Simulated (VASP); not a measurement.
Level of theory: PBE GGA, VASP's PBE PAW potentials (set 64) (plane waves; VASP).

Input for VASP

File KPOINTS:
```
Regular mesh
0
Gamma
6 6 4
0 0 0
```

### INCAR
```
SYSTEM  =  CdSe
PREC  =  Accurate; ENCUT  =  500; LREAL  =  .FALSE.
LASPH  =  .TRUE.
EDIFF  =  1E-6; NELM  =  100; ALGO  =  Normal
LMAXMIX  =  4
ISMEAR  =  0; SIGMA  =  0.05
GGA  =  PE
IBRION  =  2; NSW  =  40; ISIF  =  3
EDIFFG  =  -0.02; PSTRESS  =  200
LWAVE  =  .FALSE.; LCHARG  =  .FALSE.
```

### POSCAR
```
CdSe
1
    2.0165685933    -3.4927985726    -0.0000000000
    2.0165685933     3.4927985726     0.0000000000
    0.0000000000     0.0000000000     6.6187356890
Cd Se
2 2
Direct
  0.6666670000   0.3333330000   0.5011501890
  0.3333330000   0.6666670000   0.0011501890
  0.6666670000   0.3333330000   0.8748498110
  0.3333330000   0.6666670000   0.3748498110
```

POTCAR, in this order: Cd Se (PBE.64 set). Program: vasp_std.

The resulting files:

### OUTCAR
```
 ion  position               nearest neighbor table
   1  0.667  0.333  0.501-   3 2.47   4 2.47   4 2.47   4 2.47
   2  0.333  0.667  0.001-   4 2.47   3 2.47   3 2.47   3 2.47
   3  0.667  0.333  0.875-   1 2.47   2 2.47   2 2.47   2 2.47
   4  0.333  0.667  0.375-   2 2.47   1 2.47   1 2.47   1 2.47
  LATTYP: Found a hexagonal cell.
 ALAT       =     4.0331365908
 C/A-ratio  =     1.6410888994
 Subroutine PRICEL returns:
 Original cell was already a primitive cell.
 Subroutine GETGRP returns: Found 12 space group operations
The static configuration has the point symmetry C_3v.
 The point group associated with its full space group is C_6v.
The dynamic configuration has the point symmetry C_3v.
 Subroutine INISYM returns: Found 12 space group operations
 Subroutine IBZKPT returns following result:
 Found     21 irreducible k-points:

 Following reciprocal coordinates:
            Coordinates               Weight
  0.000000  0.000000  0.000000      1.000000
  0.166667  0.000000  0.000000      6.000000
  0.333333  0.000000  0.000000      6.000000
  0.500000  0.000000  0.000000      3.000000
  0.166667  0.166667  0.000000      6.000000
...
```

**OSZICAR**
```
       N       E                     dE             d eps       ncg     rms          rms(c)
DAV:   1     0.254365139423E+03    0.25437E+03   -0.17628E+04   924   0.147E+03
DAV:   2     0.202822878889E+01   -0.25234E+03   -0.24827E+03  1020   0.363E+02
DAV:   3    -0.103479714176E+02   -0.12376E+02   -0.12346E+02  1134   0.820E+01
DAV:   4    -0.104420431095E+02   -0.94072E-01   -0.94051E-01   984   0.692E+00
DAV:   5    -0.104427681185E+02   -0.72501E-03   -0.72494E-03  1146   0.553E-01    0.142E+01
DAV:   6    -0.973842590636E+01    0.70434E+00   -0.15477E+00  1200   0.149E+01    0.102E+01
DAV:   7    -0.970783542597E+01    0.30590E-01   -0.98568E-01  1002   0.604E+00    0.208E+00
DAV:   8    -0.968862804977E+01    0.19207E-01   -0.16136E-01   966   0.475E+00    0.612E-01
DAV:   9    -0.968872755446E+01   -0.99505E-04   -0.18330E-02  1044   0.158E+00    0.267E-01
DAV:  10    -0.968882211389E+01   -0.94559E-04   -0.13019E-03  1044   0.474E-01    0.855E-02
DAV:  11    -0.968887878600E+01   -0.56672E-04   -0.18418E-04  1008   0.114E-01    0.283E-02
DAV:  12    -0.968889471381E+01   -0.15928E-04   -0.25796E-05  1056   0.351E-02    0.166E-02
DAV:  13    -0.968889528747E+01   -0.57366E-06   -0.11688E-05  1038   0.313E-02    0.556E-03
DAV:  14    -0.968889535489E+01   -0.67416E-07   -0.16384E-06   764   0.123E-02
   1 F= 0.19499792E+01 E0= 0.19499792E+01  d E =0.194998E+01
```

### OUTCAR
```
------------------------ aborting loop because EDIFF is reached ----------------------------------------
  FORCE on cell =-STRESS in cart. coord.  units (eV):
  Direction    XX          YY          ZZ          XY          YZ          ZX
  --------------------------------------------------------------------------------------
  Total       11.5643967     11.5643922     11.7136497      0.0000000      0.0000000      0.0000000
  in kB      198.7201886    198.7201103    201.2849203      0.0000000      0.0000000      0.0000000
  external PRESSURE =      -0.4249269 kB  Pullay stress =     200.0000000 kB
  volume of cell :       93.24
      direct lattice vectors                 reciprocal lattice vectors
     2.016568593 -3.492798573  0.000000000     0.247945942 -0.143151685  0.000000000
     2.016568593  3.492798573  0.000000000     0.247945942  0.143151685  0.000000000
     0.000000000  0.000000000  6.618735689     0.000000000  0.000000000  0.151086257
  FREE ENERGIE OF THE ION-ELECTRON SYSTEM (eV)
  ---------------------------------------------------
  free  energy   TOTEN  =        -9.6888953549 eV

  energy  without entropy=       -9.6888953549  energy(sigma->0) =       -9.68889535
  enthalpy is  TOTEN    =         1.9499791989 eV   P V=       11.6388745538

 reached required accuracy - stopping structural energy minimisation
```
(Selected blocks of OUTCAR.)

The compound is CdSe in the wurtzite structure. It was relaxed first under an external pressure of 20 GPa. Real CdSe turns to the rocksalt structure well below this pressure, so the cell is a hypothetical compressed wurtzite, kept by the relaxation from its wurtzite start.
